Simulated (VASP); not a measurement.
Input:

```
C
1.0
    0.00000     1.78672     1.78672
    1.78672     0.00000     1.78672
    1.78672     1.78672     0.00000
C
2
Direct
  0.00000   0.00000   0.00000
  0.25000   0.25000   0.25000
```

Calculation: PBE GGA, VASP's PBE PAW potentials (set 64) (plane waves; VASP 6.6.1). Settings: 600 eV cut-off, 12×12×12 Γ-centred mesh, Gaussian smearing of 0.050 eV, potentials C.

Each row applies one change to this cell, which was relaxed at other settings and keeps the small stress of the first row; at a fixed cut-off the stress holds a Pulay part, so it need not integrate to ΔE exactly. Stress is in GPa, positive when the cell is compressed; gaps are those on the k-mesh, and 0.00 means metallic.

```
change                                            ΔE (meV/atom)         σxx         σyy         σzz  largest shear component, with its sign (GPa)  largest force (eV/Å)    gap (eV)
------------------------------------------------  -------------  ----------  ----------  ----------  --------------------------------------------  --------------------  ----------
none                                                        0.0       -0.68       -0.68       -0.68                                          0.00                 0.000        4.14
atom 1 (C) moved by -0.075 Å along x                       51.5        0.36        1.67        1.67                                         -2.97                 2.729        2.89
atom 1 (C) moved by -0.050 Å along y                       23.0        0.37       -0.22        0.37                                         -1.98                 1.832        3.33
shear strain γ_yz = -1.5 % with the ions relaxed     (withheld)  (withheld)  (withheld)  (withheld)                                    (withheld)            (withheld)  (withheld)
atom 2 (C) moved by -0.150 Å along x                      202.0        3.64        8.52        8.52                                          5.92                 5.246        1.41
atom 2 (C) moved by 0.150 Å along x                       202.0        3.64        8.52        8.52                                         -5.92                 5.246        1.41
uniaxial strain of +2.0 % along y                    (withheld)  (withheld)  (withheld)  (withheld)                                    (withheld)            (withheld)  (withheld)
uniaxial strain of -1.0 % along x                           1.9        9.95        0.65        0.65                                          0.00                 0.000        3.91
isotropic strain of +1.0 %                                  6.8      -12.90      -12.90      -12.90                                          0.00                 0.000        4.07
```

Complete the blanks.

- uniaxial strain of +2.0 % along y, ΔE (meV/atom): 7.4
- uniaxial strain of +2.0 % along y, σxx: -2.83
- uniaxial strain of +2.0 % along y, σyy: -21.12
- uniaxial strain of +2.0 % along y, σzz: -2.83
- uniaxial strain of +2.0 % along y, largest shear component, with its sign (GPa): 0.00
- uniaxial strain of +2.0 % along y, largest force (eV/Å): 0.000
- uniaxial strain of +2.0 % along y, gap (eV): 3.85
- shear strain γ_yz = -1.5 % with the ions relaxed, ΔE (meV/atom): 2.2
- shear strain γ_yz = -1.5 % with the ions relaxed, σxx: -0.67
- shear strain γ_yz = -1.5 % with the ions relaxed, σyy: -0.53
- shear strain γ_yz = -1.5 % with the ions relaxed, σzz: -0.53
- shear strain γ_yz = -1.5 % with the ions relaxed, largest shear component, with its sign (GPa): 8.38
- shear strain γ_yz = -1.5 % with the ions relaxed, largest force (eV/Å): 0.000
- shear strain γ_yz = -1.5 % with the ions relaxed, gap (eV): 4.10

Failed runs are left out, and for metals the shear rows, which the mesh's noise covers.

The compound is C in the diamond structure.
